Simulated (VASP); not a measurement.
Given:

```
CdSe
1.0
    2.17825    -3.68717     0.00000
    2.17825     3.68717     0.00000
    0.00000     0.00000     7.14583
Cd Se
2 2
Direct
  0.66667   0.33333   0.50000
  0.33333   0.66667   0.00000
  0.66667   0.33333   0.87600
  0.34910   0.68244   0.37600
```

All values below come from PBE GGA, VASP's PBE PAW potentials (set 64) (plane waves; VASP). Numerical set-up: 400 eV cut-off, 5×5×3 Γ-centred mesh, Gaussian smearing of 0.050 eV, potentials Cd Se.

Q: Give the stress tensor in GPa (positive for a compressed cell).

A: 
```
1.55  0.63  0.35
0.63  3.11  0.04
0.35  0.04  0.71
```
The pressure is its mean diagonal, 1.79 GPa.

The compound is CdSe in the wurtzite structure. The cell was not relaxed at this level, atoms are displaced from their ideal sites.
